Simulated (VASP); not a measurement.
# GaSb2 with BEEF-vdW: from relaxation to properties, part 3 of 4

What structure does GaSb2 take at this level, and what are its properties? The cell is invented: other elements were put on sites of a known structure type. It may not be a known or stable phase. The atoms of the start are displaced at random from the sites of a P6/mmm cell.

VASP 6.6.1; BEEF-vdW; plane waves and PAW (Ga_d, Sb); invented cell.

Still holding for the runs below: This run has no spin polarisation. Its electron count is odd, so without a moment it is a metal by construction. The k-mesh is coarse for a metal.

So far. Step 3 (Full relaxation (BEEF-vdW)): It ends with a largest force of 0.006 eV/Å and a pressure of 0.01 GPa. Step 4 (Second relaxation): It ends with a largest force of 0.004 eV/Å and a pressure of 0.02 GPa.

## 5. Density, ELF and potential (BEEF-vdW)

The relaxed cell gets a fresh self-consistent run, on a basis set for its own volume, to fix the density and to check the remaining stress.

INCAR reads:

```
SYSTEM = GaSb2
PREC = Accurate
ENCUT = 400
EDIFF = 1E-06
NELM = 100
ISMEAR = -1
SIGMA = 0.05
LREAL = .FALSE.
ALGO = Normal
GGA = BF
LUSE_VDW = .TRUE.
ZAB_VDW = -1.8867
LASPH = .TRUE.
NBANDS = 17
LORBIT = 11
LWAVE = .FALSE.
LCHARG = .TRUE.
ISIF = 2
LELF = .TRUE.
LVHAR = .TRUE.
```

POSCAR reads:

```
GaSb2
1.0
    4.7523460363     -2.7425001202     -0.0001277877
    4.7523460363      2.7425001202     -0.0001277877
   -0.0076406175      0.0000000000      3.1310997771
Ga Sb
1 2
Direct
    0.9988045654      0.9988045654      0.0030211245
    0.3318426705      0.3318426705      0.4988964466
    0.6651704521      0.6651704521      0.5018464289
```

KPOINTS reads:

```
Automatic mesh
0
Gamma
5 5 7
0 0 0
```

Potentials, in the order of the species: Ga_d and Sb (PBE family, release 64).

On the command line:

```console
$ mpirun -np 1 vasp_std
```

Log:

```text
[... set-up lines as in an earlier step ...]
 entering main loop
       N       E                     dE             d eps       ncg     rms          rms(c)
DAV:   1     0.105178608079E+03    0.10518E+03   -0.89888E+03  1876   0.126E+03
DAV:   2     0.420204616095E+01   -0.10098E+03   -0.99018E+02  2173   0.264E+02
DAV:   3    -0.316279801496E+01   -0.73648E+01   -0.72844E+01  2298   0.688E+01
DAV:   4    -0.332317880113E+01   -0.16038E+00   -0.15943E+00  2139   0.101E+01
DAV:   5    -0.332698726415E+01   -0.38085E-02   -0.38075E-02  2577   0.153E+00    0.230E+00
DAV:   6    -0.332678933056E+01    0.19793E-03   -0.24891E-02  2150   0.193E+00    0.133E+00
DAV:   7    -0.333198943256E+01   -0.52001E-02   -0.14605E-02  1984   0.116E+00    0.113E-01
DAV:   8    -0.333233781740E+01   -0.34838E-03   -0.12900E-03  2299   0.434E-01    0.754E-02
DAV:   9    -0.333248718625E+01   -0.14937E-03   -0.22590E-04  1951   0.113E-01    0.156E-02
DAV:  10    -0.333250572727E+01   -0.18541E-04   -0.36767E-05  2023   0.455E-02    0.105E-02
DAV:  11    -0.333250550377E+01    0.22350E-06   -0.25450E-06  1917   0.144E-02
   1 F= -.33325055E+01 E0= -.33246474E+01  d E =-.157162E-01
```

Wall time 78 s (1 MPI rank of AMD EPYC 7R43, shared host); peak memory 0.34 GiB.

Parts of OUTCAR (step 5):

```text
   NELECT =      23.0000    total number of electrons

 E-fermi :   6.3235

 k-point     1 :       0.0000    0.0000    0.0000
  band No.  band energies     occupation
    ...
      8       1.1268      2.00000
      9       2.7105      2.00000
     10       2.7106      2.00000
     11       4.1854      2.00000
     12       4.1861      2.00000
     13       9.5679      0.00000
     14      12.5292      0.00000
     15      12.5354      0.00000
     16      12.7004      0.00000
     17      13.2761      0.00000

Total vdW correction in eV:      4.6161117

  Total       -0.0104445     -0.0033533      0.0006228      0.0000000      0.0000000     -0.0021631
  in kB       -0.2050298     -0.0658268      0.0122251      0.0000000      0.0000000     -0.0424631
  external PRESSURE =      -0.0862105 kB  Pullay stress =       0.0000000 kB

 POSITION                                       TOTAL-FORCE (eV/Angst)
 -----------------------------------------------------------------------------------
      9.49331      0.00000      0.00920        -0.004399      0.000000     -0.000101
      3.15025      0.00000      1.56201         0.003294      0.000000      0.002820
      6.31841      0.00000      1.57116         0.001105      0.000000     -0.002719
 -----------------------------------------------------------------------------------
    total drift:                               -0.000858      0.000000      0.000104

  FREE ENERGIE OF THE ION-ELECTRON SYSTEM (eV)
  ---------------------------------------------------
  free  energy   TOTEN  =        -3.3325055038 eV

  energy  without entropy=       -3.3167892939  energy(sigma->0) =       -3.32464740

Total vdW correction in eV:      4.6160921

[... 7 parts as in an earlier step ...]

[... 10 further parts left out ...]
```

This step gave:

```yaml
scf_cycles: 11
pressure: -0.008621 GPa
```

Valence electrons inside each PAW sphere by angular momentum. Sphere charges, by row:

```csv
atom,s (e),p (e),d (e),tot (e)
Ga1,1.167,0.354,9.936,11.46
Sb2,1.241,1.087,0.035,2.363
Sb3,1.241,1.087,0.035,2.363
```

Valence density in the ab plane of the cell as run, not the conventional one, at fractional z = 0.499, with atoms of Sb within 0.2 Å of it. It is the smooth field of the valence electrons, not physical close to the nuclei.

Ten even steps from '_' (-0.22 e/Å³) to '@' (0.37 e/Å³), each cell a mean:
```
++++++++++++**######**++++++++
++++++++++++##%%@@@@##**++++++
++++++==++++##@@@@@@@@%%**++++
++++++++++++##@@##==**@@%%**++
++++++++++++##@@##..__**@@##**
**************%%@@++..==@@@@##
####%%@@%%######@@@@####@@@@##
##%%@@@@@@@@@@####%%@@@@@@%%##
##%%@@##==**@@@@##**########**
**##@@##..__**@@##**++++++++++
++**%%@@++..==@@%%**++++++++++
==++**%%@@####@@@@**++++==++++
++++++**%%@@@@@@%%**++++++++++
++++++++**##%%%%##**++++++++++
++++++==++**######**++++++++++
```
Columns run along a (5.5 Å), rows up along b (5.5 Å). Atoms in or near the plane, at fractional coordinates: Sb at (0.33, 0.33), Sb at (0.67, 0.67).

Electrostatic potential energy in the ab plane of the cell as run, not the conventional one, at fractional z = 0.499, with atoms of Sb within 0.2 Å of it. With pseudopotentials it is smooth inside the atoms' cores, unlike the true potential.

Ten even steps from '0' (-91 eV) to '9' (3 eV), each cell a mean:
```
999999999999999
999999988899999
999999974468999
999999961014899
999999972001699
999999985100489
998889998521489
996446899876789
996201489999999
997200169999999
998510048999999
999852248999999
999987668999999
999999999999999
999999999999999
```
Columns run along a (5.5 Å; values clipped at the 3rd and 97th percentile), rows up along b (5.5 Å). Atoms in or near the plane, at fractional coordinates: Sb at (0.33, 0.33), Sb at (0.67, 0.67).

ELF in the ab plane of the cell as run, not the conventional one, at fractional z = 0.499, with atoms of Sb within 0.2 Å of it. It is the smooth field of the valence electrons, not physical close to the nuclei.

Values, 15 rows by 15 columns, each cell a mean:
```
0.28 0.26 0.21 0.17 0.20 0.35 0.54 0.64 0.65 0.57 0.41 0.24 0.17 0.20 0.25
0.23 0.23 0.20 0.17 0.21 0.42 0.66 0.77 0.80 0.78 0.69 0.49 0.26 0.17 0.20
0.18 0.19 0.18 0.16 0.21 0.44 0.72 0.82 0.83 0.83 0.82 0.75 0.53 0.26 0.17
0.17 0.17 0.17 0.17 0.21 0.41 0.71 0.83 0.81 0.76 0.79 0.83 0.75 0.49 0.24
0.27 0.28 0.30 0.29 0.28 0.36 0.63 0.81 0.81 0.72 0.70 0.79 0.82 0.69 0.41
0.43 0.50 0.58 0.59 0.53 0.45 0.53 0.74 0.83 0.77 0.72 0.76 0.83 0.78 0.57
0.55 0.67 0.77 0.80 0.78 0.69 0.58 0.62 0.77 0.83 0.81 0.81 0.83 0.80 0.65
0.59 0.74 0.82 0.84 0.83 0.82 0.76 0.62 0.62 0.74 0.81 0.83 0.82 0.77 0.64
0.53 0.72 0.82 0.81 0.77 0.79 0.83 0.76 0.58 0.53 0.63 0.71 0.72 0.66 0.54
0.39 0.64 0.81 0.81 0.72 0.70 0.79 0.82 0.69 0.45 0.36 0.41 0.44 0.42 0.35
0.24 0.45 0.73 0.83 0.78 0.72 0.77 0.83 0.78 0.53 0.28 0.21 0.21 0.21 0.20
0.17 0.25 0.52 0.75 0.83 0.81 0.81 0.84 0.80 0.59 0.29 0.17 0.16 0.17 0.17
0.19 0.17 0.27 0.52 0.73 0.81 0.82 0.82 0.77 0.58 0.30 0.17 0.18 0.20 0.21
0.25 0.20 0.17 0.25 0.45 0.64 0.72 0.74 0.67 0.50 0.28 0.17 0.19 0.23 0.26
0.29 0.25 0.19 0.17 0.24 0.39 0.53 0.59 0.55 0.43 0.27 0.17 0.18 0.23 0.28
```
Columns run along a (5.5 Å), rows up along b (5.5 Å). Atoms in or near the plane, at fractional coordinates: Sb at (0.33, 0.33), Sb at (0.67, 0.67).

In this run the pressure is -0.01 GPa, small enough to go on.

## 6. Bands along the symmetry lines (BEEF-vdW)

The mesh alone shows little of the dispersion and can miss band extrema, so KPOINTS_OPT adds a path through the symmetry points after the self-consistent cycle.

INCAR: that of step 5 with these lines changed.

```diff
@@ -13,8 +13,5 @@
 LASPH = .TRUE.
-NBANDS = 17
+NBANDS = 24
 LORBIT = 11
 LWAVE = .FALSE.
-LCHARG = .TRUE.
-ISIF = 2
-LELF = .TRUE.
-LVHAR = .TRUE.
+LCHARG = .FALSE.
```

POSCAR is that of step 5.

KPOINTS is that of step 5.

KPOINTS_OPT reads:

```
Line mode
16
Line-mode
Reciprocal
  0.00000000   0.00000000   0.00000000 GAMMA
  0.49853769   0.49853769  -0.60948257 Y

  0.49853769   0.49853769  -0.60948257 Y
 -0.00174763  -0.00174763  -0.71734159 F

 -0.00174763  -0.00174763  -0.71734159 F
  0.50000000   0.50000000  -0.50000000 L

  0.50000000   0.50000000  -0.50000000 L
  0.66736669   0.33263331  -0.50000000 I

  0.33263331  -0.33263331   0.50000000 I1
  0.00000000   0.00000000   0.50000000 Z

  0.00000000   0.00000000   0.50000000 Z
  0.99882300   0.99882300   0.49837644 H

  0.99882300   0.99882300   0.49837644 H
  1.00174763   1.00174763  -0.28265841 F1

  0.00117700  -0.99882300  -0.49837644 H1
  0.50146231  -0.49853769  -0.39051743 Y1

  0.50146231  -0.49853769  -0.39051743 Y1
  0.50000000  -0.50000000   0.00000000 X

  0.50000000  -0.50000000   0.00000000 X
  0.00000000   0.00000000   0.00000000 GAMMA

  0.00000000   0.00000000   0.00000000 GAMMA
  0.50000000   0.00000000  -0.50000000 N

  0.50000000   0.00000000   0.00000000 M
  0.00000000   0.00000000   0.00000000 GAMMA
```

On the command line:

```console
$ mpirun -np 1 vasp_std
```

Log:

```text
[... set-up lines as in an earlier step ...]
 entering main loop
       N       E                     dE             d eps       ncg     rms          rms(c)
DAV:   1     0.125177147724E+03    0.12518E+03   -0.83968E+03  2744   0.890E+02
DAV:   2     0.864995992168E+01   -0.11653E+03   -0.11162E+03  2784   0.265E+02
DAV:   3    -0.306112330941E+01   -0.11711E+02   -0.11614E+02  3240   0.631E+01
DAV:   4    -0.332162014567E+01   -0.26050E+00   -0.26028E+00  3088   0.104E+01
DAV:   5    -0.332683442731E+01   -0.52143E-02   -0.52140E-02  3320   0.144E+00    0.233E+00
DAV:   6    -0.332676360400E+01    0.70823E-04   -0.23991E-02  3536   0.143E+00    0.132E+00
DAV:   7    -0.333190776674E+01   -0.51442E-02   -0.12748E-02  3168   0.786E-01    0.122E-01
DAV:   8    -0.333234588005E+01   -0.43811E-03   -0.11257E-03  3600   0.295E-01    0.798E-02
DAV:   9    -0.333248547487E+01   -0.13959E-03   -0.18212E-04  3048   0.803E-02    0.183E-02
DAV:  10    -0.333250586915E+01   -0.20394E-04   -0.38315E-05  3240   0.397E-02    0.128E-02
DAV:  11    -0.333250542100E+01    0.44815E-06   -0.23136E-06  3104   0.846E-03
   1 F= -.33325054E+01 E0= -.33246475E+01  d E =-.157159E-01
 Start KPOINTS_OPT (optional k-point list driver)
k-point batch [1-54\192]
       N       E                     dE             ncg
DAV:   1     0.287415190685E+04   -0.28680E+05     2768
DAV:   2    -0.321518817655E+04   -0.60893E+04     2776
DAV:   3    -0.383812839146E+04   -0.62294E+03     3176
DAV:   4    -0.385215706035E+04   -0.14029E+02     2936
DAV:   5    -0.385245858620E+04   -0.30153E+00     3360
DAV:   6    -0.385247420463E+04   -0.15618E-01     3688
DAV:   7    -0.385247427837E+04   -0.73732E-04     3408
DAV:   8    -0.385247427902E+04   -0.65298E-06     2192
[...]
k-point batch [163-192\192]
       N       E                     dE             ncg
DAV:   1     0.739006949954E+04   -0.78914E+04     1552
DAV:   2     0.395671783033E+04   -0.34334E+04     1552
DAV:   3     0.360128874498E+04   -0.35543E+03     1888
DAV:   4     0.359356302744E+04   -0.77257E+01     1712
DAV:   5     0.359341837103E+04   -0.14466E+00     1920
DAV:   6     0.359341165261E+04   -0.67184E-02     2096
DAV:   7     0.359341163170E+04   -0.20908E-04     1936
DAV:   8     0.359341163144E+04   -0.26555E-06     1368
```

Wall time 3.7 min (1 MPI rank); peak memory 0.35 GiB.

From OUTCAR (step 6):

```text
   k-points           NKPTS =     54   k-points in BZ     NKDIM =     54   number of bands    NBANDS=     24

   NELECT =      23.0000    total number of electrons

 E-fermi :   6.3235

 k-point     1 :       0.0000    0.0000    0.0000
  band No.  band energies     occupation
    ...
      8       1.1268      2.00000
      9       2.7105      2.00000
     10       2.7106      2.00000
     11       4.1854      2.00000
     12       4.1861      2.00000
     13       9.5679      0.00000
     14      12.5291      0.00000
     15      12.5354      0.00000
     16      12.7004      0.00000
     17      13.2761      0.00000
    ...

Total vdW correction in eV:      4.6161159

  Total       -0.0046236      0.0024645      0.0064621      0.0000000      0.0000000     -0.0021625
  in kB       -0.0907626      0.0483785      0.1268545      0.0000000      0.0000000     -0.0424503
  external PRESSURE =       0.0281568 kB  Pullay stress =       0.0000000 kB

 POSITION                                       TOTAL-FORCE (eV/Angst)
 -----------------------------------------------------------------------------------
      9.49331      0.00000      0.00920        -0.004400      0.000000     -0.000102
      3.15025      0.00000      1.56201         0.003294      0.000000      0.002821
      6.31841      0.00000      1.57116         0.001106      0.000000     -0.002719
 -----------------------------------------------------------------------------------
    total drift:                               -0.000859      0.000000      0.000104

  FREE ENERGIE OF THE ION-ELECTRON SYSTEM (eV)
  ---------------------------------------------------
  free  energy   TOTEN  =        -3.3325054210 eV

  energy  without entropy=       -3.3167895584  energy(sigma->0) =       -3.32464749

Total vdW correction in eV:      4.6160929

[... 8 parts as in an earlier step ...]

[... 8 further parts left out ...]
```

Spin-orbit coupling is off here; with elements this heavy it splits and shifts levels by tenths of an eV or more. The path was typed for another setting of this lattice: F, F1, H, H1, X, Y and Y1 lie outside the first zone, so these labels don't mark the standard points and true extrema may be missed.

Numbers from this step:

| Item | Value |
| --- | --- |
| bands | 24 |
| pressure | 0.002816 GPa |

Electronic bands along the path, in eV, zero at the Fermi level; # counts the bands kept:

```csv
point,#4,#5,#6,#7,#8,#9,#10,#11
Γ,-3.61,-3.61,-2.14,-2.14,3.24,6.21,6.21,6.38
0.47 of the way,-3.18,-2.51,-1.63,0.23,0.31,1.15,2.30,4.18
Y,-3.66,-2.77,-2.74,-0.88,1.78,2.13,2.25,3.35
0.47 of the way,-3.18,-2.86,-1.37,-0.81,0.98,1.02,2.14,3.39
F,-2.62,-2.62,-2.14,-0.89,-0.89,0.86,3.19,4.94
0.47 of the way,-3.24,-2.45,-1.74,-1.09,0.46,1.06,2.05,2.94
L,-4.47,-2.66,-2.28,-2.28,1.14,2.39,2.90,3.75
0.47 of the way,-4.37,-3.23,-3.09,-0.88,1.73,2.01,2.14,3.80
I,-4.10,-3.95,-3.61,1.00,1.02,1.14,2.94,2.96
jump to I1,-4.10,-3.95,-3.61,1.00,1.02,1.14,2.94,2.96
0.53 of the way,-2.86,-2.64,-2.52,-0.79,-0.40,1.79,2.42,2.71
Z,-2.21,-1.71,-1.60,-1.60,-0.11,1.32,1.32,1.98
0.47 of the way,-4.31,-2.66,-2.27,-2.27,1.14,2.21,3.06,3.71
H,-2.21,-1.71,-1.60,-1.60,-0.11,1.32,1.32,1.98
0.47 of the way,-3.37,-3.37,-1.85,-1.85,0.91,4.31,6.12,6.12
F1,-2.62,-2.62,-2.14,-0.89,-0.89,0.86,3.19,4.94
jump to H1,-2.21,-1.71,-1.60,-1.60,-0.11,1.32,1.32,1.98
0.47 of the way,-2.84,-2.44,-2.08,-1.36,0.02,1.42,2.37,2.44
Y1,-3.66,-2.77,-2.74,-0.88,1.78,2.13,2.25,3.35
0.47 of the way,-4.10,-0.33,-0.05,0.86,1.25,2.17,2.81,3.67
X,-4.73,-0.46,0.21,1.57,2.54,3.32,4.26,5.02
0.47 of the way,-2.77,-2.55,-0.22,2.27,3.17,4.18,4.30,5.05
Γ,-3.61,-3.61,-2.14,-2.14,3.24,6.21,6.21,6.38
0.53 of the way,-3.40,-2.20,-1.40,0.47,0.47,1.45,2.52,4.26
N,-4.47,-2.67,-2.29,-2.28,1.13,2.39,2.91,3.75
jump to M,-4.73,-0.46,0.21,1.57,2.54,3.33,4.26,5.02
```

Of the projections kept (Ga, Sb), the largest for each band there; the rest of the weight can lie on other orbitals:

```csv
point,#4,#5,#6,#7,#8,#9,#10,#11
Γ,Sb 0.98,Sb 0.98,Sb 0.55,Sb 0.55,Sb 0.89,Sb 0.56,Sb 0.56,Sb 1.00
Y,Sb 0.93,Sb 0.92,Sb 0.88,Sb 0.51,Ga 0.71,Sb 0.55,Sb 0.87,Sb 0.99
F,Sb 0.99,Sb 0.99,Sb 0.75,Sb 0.56,Sb 0.56,Sb 1.00,Ga 0.83,Ga 0.52
L,Ga 0.76,Ga 0.50,Sb 0.57,Sb 0.97,Ga 0.81,Sb 0.62,Sb 0.99,Sb 1.00
I,Sb 0.93,Ga 0.99,Sb 0.69,Sb 0.98,Sb 0.97,Ga 0.55,Ga 0.74,Ga 0.74
I1,Sb 0.93,Ga 0.99,Sb 0.69,Sb 0.98,Sb 0.97,Ga 0.55,Ga 0.74,Ga 0.74
```

There is no gap at this level.

(Continued in part 4 of 4.)

[Lines on the potential files, build, host, timing and source positions are cut from VASP's logs without a mark.]

[Logs are printed without paths, hosts, clocks, repeated set-up lines and the standing remarks that a program may print on its own settings, such as how far it seeks lower states.]

[Hosts, paths, dates, database ids (printed as entryN), source tags and the programs' standing remarks are cut or masked in the printed files.]

[A measured line is paired with the nearest computed mode of its activity, which favours agreement.]

[In band tables of VASP the shares of atoms and orbitals are scaled to a sum of 1 inside the atoms' spheres.]
